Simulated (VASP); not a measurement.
These are PBE GGA, VASP's PBE PAW potentials (set 64) (plane waves; VASP) values and carry that method's errors.

Input for VASP

INCAR:
```
SYSTEM = CsHgF3
PREC = Accurate
ENCUT = 520
EDIFF = 1E-6
NELM = 100
ALGO = All
LREAL = .FALSE.
LASPH = .TRUE.
ISMEAR = 0
SIGMA = 0.05
GGA = PE
LMAXMIX = 6
LWAVE = .FALSE.
LCHARG = .FALSE.
ISIF = 2
```

POSCAR:
```
CsHgF3
1
    4.5954500000     0.0000000000     0.0000000000
    0.0000000000     4.5954500000     0.0000000000
    0.0000000000     0.0000000000     4.5954500000
Cs Hg F
1 1 3
Direct
  0.0000000000   0.0000000000   0.0000000000
  0.5000000000   0.5000000000   0.5000000000
  0.0000000000   0.5000000000   0.5000000000
  0.5000000000   0.0000000000   0.5000000000
  0.5000000000   0.5000000000   0.0000000000
```

### KPOINTS
```
kpoints
0
gamma
5 5 5
```

POTCAR, in this order: Cs_sv Hg F (PBE.64 set). Program: vasp_std.

The resulting files:

File OSZICAR:
```
       N       E                     dE             d eps       ncg     rms           ort
DAV:   1     0.337126684582E+03    0.33713E+03   -0.23242E+04   250   0.161E+03
DAV:   2     0.130361644855E+01   -0.33582E+03   -0.33001E+03   250   0.366E+02
DAV:   3    -0.191629452099E+02   -0.20467E+02   -0.20396E+02   250   0.969E+01
DAV:   4    -0.193359608157E+02   -0.17302E+00   -0.17287E+00   250   0.957E+00
DAV:   5    -0.193378223762E+02   -0.18616E-02   -0.18603E-02   250   0.867E-01
SDA:   6    -0.108826118831E+02    0.84552E+01   -0.18603E-02   250   0.355E+02   0.000E+00
CGA:   7    -0.158348655246E+02   -0.49523E+01   -0.48526E+01   250   0.115E+01  -0.874E-01
CGA:   8    -0.161650012112E+02   -0.33014E+00   -0.33180E+00   250   0.379E+00  -0.149E-01
CGA:   9    -0.163038676080E+02   -0.13887E+00   -0.14042E+00   250   0.795E-01  -0.891E-02
CGA:  10    -0.163288253607E+02   -0.24958E-01   -0.25007E-01   250   0.146E-01  -0.380E-03
CGA:  11    -0.163326070293E+02   -0.37817E-02   -0.37810E-02   250   0.269E-02   0.165E-04
CGA:  12    -0.163332341813E+02   -0.62715E-03   -0.62715E-03   250   0.406E-03  -0.158E-05
CGA:  13    -0.163333567519E+02   -0.12257E-03   -0.12227E-03   250   0.608E-04   0.434E-05
CGA:  14    -0.163333785425E+02   -0.21791E-04   -0.21789E-04   250   0.110E-04   0.141E-07
CGA:  15    -0.163333823928E+02   -0.38504E-05   -0.37610E-05   250   0.206E-05   0.100E-05
CGA:  16    -0.163333832492E+02   -0.85638E-06   -0.88702E-06   250   0.480E-06  -0.228E-06
   1 F= -.16333383E+02 E0= -.16333383E+02  d E =-.323712E-15
```

### OUTCAR
```
------------------------ aborting loop because EDIFF is reached ----------------------------------------
  FORCE on cell =-STRESS in cart. coord.  units (eV):
  Direction    XX          YY          ZZ          XY          YZ          ZX
  --------------------------------------------------------------------------------------
  Total        1.6981762      1.6981762      1.6981762      0.0000000     -0.0000000      0.0000000
  in kB       28.0355579     28.0355579     28.0355579      0.0000000     -0.0000000      0.0000000
  external PRESSURE =      28.0355579 kB  Pullay stress =       0.0000000 kB
  volume of cell :       97.05
      direct lattice vectors                 reciprocal lattice vectors
     4.595450000  0.000000000  0.000000000     0.217606546  0.000000000  0.000000000
     0.000000000  4.595450000  0.000000000     0.000000000  0.217606546  0.000000000
     0.000000000  0.000000000  4.595450000     0.000000000  0.000000000  0.217606546
  FREE ENERGIE OF THE ION-ELECTRON SYSTEM (eV)
  ---------------------------------------------------
  free  energy   TOTEN  =       -16.3333832492 eV

  energy  without entropy=      -16.3333832492  energy(sigma->0) =      -16.33338325
```
(Selected blocks of OUTCAR.)

The structure comes from a computed database's CsHgF3 entry (Pm-3m); how it stands against other phases isn't given here. The cell was not relaxed at this level. The run is one of a series of settings (ALGO = All against the base run), some of them coarse on purpose.
